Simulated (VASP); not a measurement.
VASP runs on HfGa$_{5}$Co (space group P4/mmm) share one base input (PBEsol GGA, plane waves, VASP's PBE PAW potentials (set 64)) and change the settings named in each case.

### POSCAR
```
HfGa5Co
1
    4.0961700000     0.0000000000     0.0000000000
    0.0000000000     4.0961700000     0.0000000000
    0.0000000000     0.0000000000     6.5239800000
Hf Ga Co
1 5 1
Direct
  0.0000000000   0.0000000000   0.0000000000
  0.0000000000   0.5000000000   0.3035200000
  0.0000000000   0.5000000000   0.6964800000
  0.5000000000   0.0000000000   0.3035200000
  0.5000000000   0.0000000000   0.6964800000
  0.5000000000   0.5000000000   0.0000000000
  0.0000000000   0.0000000000   0.5000000000
```

**KPOINTS**
```
Automatic mesh
0
Gamma
5 5 4
0 0 0
```

**INCAR**
```
! general
SYSTEM  = HfGa5Co
PREC    = Accurate
ENCUT   = 300
LREAL   = .False.
LASPH   = .True.

! electronic loop
EDIFF   = 1E-6
NELM    = 100
ALGO    = Normal
LMAXMIX = 6

! smearing
ISMEAR  = 0
SIGMA   = 0.136

! functional
GGA     = PS

! ions
ISIF    = 2

! output
LWAVE   = .False.
LCHARG  = .False.
```

POTCAR, in this order: Hf_pv Ga_d Co (PBE.64 set). Program: vasp_std.

```tsv
change	E(σ→0) (eV/atom)	pressure (GPa)	largest force (eV/Å)	−TS (eV)
base run	-5.4019	-1.41	0.043	-0.0335
GGA removed, POTCAR Hf_pv Ga_d Co (LDA.64 set)	-5.6870	-5.07	0.010	-0.0351
GGA_COMPAT = .FALSE., LNONCOLLINEAR = .TRUE., LSORBIT = .TRUE., MAGMOM = 0.0 0.0 0.0 0.0 0.0 0.0 0.0 0.0 0.0 0.0 0.0 0.0 0.0 0.0 0.0 0.0 0.0 0.0 0.0 0.0 0.0, program vasp_ncl	-5.5045	-1.51	0.046	-0.0334
KPOINTS 2×2×1 Γ-centred mesh	-5.2626	2.04	0.307	-0.0401
```
 Energies of different potentials or functionals have different zeros. At this cut-off the stress carries a Pulay error, which pulls relaxed volumes low.

The structure comes from a computed database's HfGa5Co entry (P4/mmm); how it stands against other phases isn't given here. The cell was not relaxed at this level, and it may have been scaled. The run is not spin-polarised, so no magnetic state was tried.
